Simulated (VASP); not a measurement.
A run of VASP 6.6.1:

Contents of INCAR:

```
SYSTEM = CdCo3Pb2SeBr2F2
PREC = Accurate
ENCUT = 520
EDIFF = 1E-6
ISMEAR = -1
SIGMA = 0.1
LREAL = .False.
LASPH = .True.
NELM = 100
ALGO = Fast
ISIF = 2
LWAVE = .False.
LCHARG = .False.
GGA = PE
NBANDS = 62
```

KPOINTS

```
Automatic mesh
0
Gamma
  5 4 2
  0 0.5 0.5
```

File POSCAR:

```
CdCo3Pb2SeBr2F2
1.0
   -4.1085810000      0.0126940000      0.0080240000
   -0.0126940000      4.1284370000      0.0067800000
    0.0232150000     -0.0196160000    -11.9887700000
Cd Co Se Pb Br F
1 3 1 2 2 2
Direct
    0.3590230000      0.9242920000      0.7432990000
    0.8392080000      0.4517630000      0.7435470000
    0.8590800000      0.9373890000      0.9192620000
    0.3782870000      0.4326090000      0.9172450000
    0.8679440000      0.4364220000      0.9094200000
    0.2748640000      0.4908870000      0.2117640000
    0.7726610000      0.9970910000      0.4653470000
    0.2769250000      0.4966390000      0.5605690000
    0.7764800000      0.0069150000      0.1158700000
    0.2693540000      0.0006680000      0.3359750000
    0.7619510000      0.4980030000      0.3396940000
```

Potentials or basis: VASP PAW PBE potentials, release 64 (Cd, Co, Se, Pb_d, Br, F).

Command:

```console
$ cat potpaw_PBE.64/Cd/POTCAR potpaw_PBE.64/Co/POTCAR potpaw_PBE.64/Se/POTCAR potpaw_PBE.64/Pb_d/POTCAR potpaw_PBE.64/Br/POTCAR potpaw_PBE.64/F/POTCAR > POTCAR
$ mpirun -np 1 vasp_std > vasp.out
```

Hardware: 1 thread of Intel(R) Xeon(R) Platinum 8559C (Emerald Rapids) (shared host).

Problem. How long does it take, and how much memory?

Solution. Wall time 3.6 min on 1 thread of Intel(R) Xeon(R) Platinum 8559C (Emerald Rapids), with other jobs on the host, peak memory 0.46 GiB. Counts: scf iterations 20, k points 20.
